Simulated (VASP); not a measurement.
# BH: screened Coulomb integrals of an active space by constrained RPA

BH, molecule in box, 2 atoms in the cell. PBE, constrained RPA for the effective Coulomb interaction; PAW potentials B_GW, H_GW (PBE set).

| Bond length | Screened Coulomb integral, mean over all pairs of target states (eV) | Bare Coulomb integral, mean over all pairs (eV) | Time (s) |
|---|---|---|---|
| 1.109 Å, 0.90 times that of the relaxed molecule | 9.23 | 11.96 | 32 |
| 1.232 Å, 1.00 times that of the relaxed molecule | 9.12 | 11.89 | 29 |
| 1.417 Å, 1.15 times that of the relaxed molecule | 8.95 | 11.74 | 32 |
| 1.602 Å, 1.30 times that of the relaxed molecule | 8.75 | 11.54 | 34 |
| 1.849 Å, 1.50 times that of the relaxed molecule | 8.46 | 11.22 | 35 |
| 2.218 Å, 1.80 times that of the relaxed molecule | 8.02 | 10.79 | 40 |
| 2.711 Å, 2.20 times that of the relaxed molecule | 7.50 | 10.37 | 49 |

Limits: states of equal energy are mixed arbitrarily, so only means over all pairs are fixed, not single integrals; the molecule sits in a small periodic box, and no larger one was tried.

## Input of the first row

INCAR.step1:
```
SYSTEM = BH
  ALGO = Normal
  EDIFF = 1E-7
  ENCUT = 420
  GGA = PE
  ISMEAR = -1
  LASPH = .True.
  LCHARG = .False.
  LWAVE = .True.
  NELM = 150
  PREC = Accurate
  SIGMA = 0.02
```

INCAR.step2, as INCAR.step1 but for:
```
- ALGO = Normal
- NELM = 150
+ ALGO = Exact
+ LOPTICS = .True.
+ NBANDS = 122
+ NELM = 1
```

INCAR.step3:
```
SYSTEM = BH
  ALGO = CRPA
  ENCUT = 420
  ENCUTGW = 90
  GGA = PE
  ISMEAR = -1
  LASPH = .True.
  LCHARG = .False.
  LOCALIZED_BASIS = BLOCH
  LWAVE = .False.
  NBANDS = 124
  NCRPA_BANDS = 2 3 4
  NTARGET_STATES = 2 3 4
  PREC = Accurate
  PRECFOCK = Fast
  SIGMA = 0.02
```

KPOINTS:
```
k-points
0
Gamma
  1 1 1
```

POSCAR:
```
BH
1.0
    5.5000000000      0.0000000000      0.0000000000
    0.0000000000      5.5000000000      0.0000000000
    0.0000000000      0.0000000000      6.6100000000
B H
1 1
Direct
    0.5000000000      0.5000000000      0.4160998500
    0.5000000000      0.5000000000      0.5839001500
```

Commands (each step's output is kept before the next begins):
```
cat potpaw_PBE.64/B_GW/POTCAR potpaw_PBE.64/H_GW/POTCAR > POTCAR
cp INCAR.step1 INCAR
mpirun -np 4 vasp_std > vasp.out
cp INCAR.step2 INCAR
mpirun -np 4 vasp_std > vasp.out
cp INCAR.step3 INCAR
mpirun -np 4 vasp_std > vasp.out
```

VASP 6.6.1 took 32 s on 4 cores (Intel Xeon Platinum 8488C (Sapphire Rapids)), a shared host.
